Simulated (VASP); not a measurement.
OSZICAR of a VASP run on ZrS2 (1T layered):

### OSZICAR
```
       N       E                     dE             d eps       ncg     rms          rms(c)
DAV:   1     0.151411576342E+03    0.15141E+03   -0.10419E+04   544   0.112E+03
DAV:   2    -0.152515770589E+02   -0.16666E+03   -0.16503E+03   744   0.280E+02
DAV:   3    -0.234684855029E+02   -0.82169E+01   -0.82048E+01   952   0.605E+01
DAV:   4    -0.236183620999E+02   -0.14988E+00   -0.14985E+00   760   0.727E+00
DAV:   5    -0.236220690549E+02   -0.37070E-02   -0.37069E-02   896   0.963E-01    0.162E+01
DAV:   6    -0.214784490584E+02    0.21436E+01   -0.89099E+00   632   0.166E+01    0.816E+00
DAV:   7    -0.214237186415E+02    0.54730E-01   -0.63986E-01   856   0.482E+00    0.372E+00
DAV:   8    -0.214275669389E+02   -0.38483E-02   -0.87566E-02   720   0.201E+00    0.664E-01
DAV:   9    -0.214285374829E+02   -0.97054E-03   -0.11041E-02   768   0.719E-01    0.451E-01
DAV:  10    -0.214287901455E+02   -0.25266E-03   -0.16492E-03   752   0.297E-01    0.149E-01
DAV:  11    -0.214288203319E+02   -0.30186E-04   -0.13699E-04   760   0.793E-02    0.520E-02
DAV:  12    -0.214288553963E+02   -0.35064E-04   -0.64286E-05   648   0.553E-02    0.296E-02
DAV:  13    -0.214288566172E+02   -0.12209E-05   -0.14592E-06   664   0.776E-03    0.142E-02
DAV:  14    -0.214288578825E+02   -0.12652E-05   -0.28911E-06   664   0.111E-02    0.198E-03
DAV:  15    -0.214288579916E+02   -0.10920E-06   -0.16934E-07   432   0.259E-03
   1 F= -.21428858E+02 E0= -.21428858E+02  d E =-.214289E+02
       N       E                     dE             d eps       ncg     rms          rms(c)
DAV:   1    -0.214291683654E+02   -0.31048E-03   -0.12693E-02   560   0.851E-01    0.933E-02
DAV:   2    -0.214289893420E+02    0.17902E-03   -0.83010E-04   640   0.203E-01    0.458E-02
DAV:   3    -0.214289616763E+02    0.27666E-04   -0.71212E-05   728   0.525E-02    0.229E-02
DAV:   4    -0.214289541887E+02    0.74876E-05   -0.25720E-05   768   0.320E-02    0.830E-03
DAV:   5    -0.214289535773E+02    0.61140E-06   -0.38420E-06   656   0.108E-02
   2 F= -.21428954E+02 E0= -.21428954E+02  d E =-.955856E-04
```

Q: Which electronic solver shows in the log?

A: It is blocked Davidson (ALGO = Normal, or the opening steps of other solvers). The INCAR had ALGO = Normal.

Q: Can the final energy be trusted as converged?

A: The calculation finished and met its thresholds. It stopped with EDIFF = 1E-6, NELM = 100, NSW = 60 and EDIFFG = -0.02 after 2 ionic steps (PBE GGA, plane waves, VASP's PBE PAW potentials (set 64)). Without a dispersion term in the relaxation, distances and binding between the weakly bound layers, chains or molecules are unreliable, and so is what depends on them.

The compound is ZrS2 in the 1T layered structure. This run relaxes it. Symmetry was kept, so distortions that lower it aren't found. The start is the result of an earlier pass.
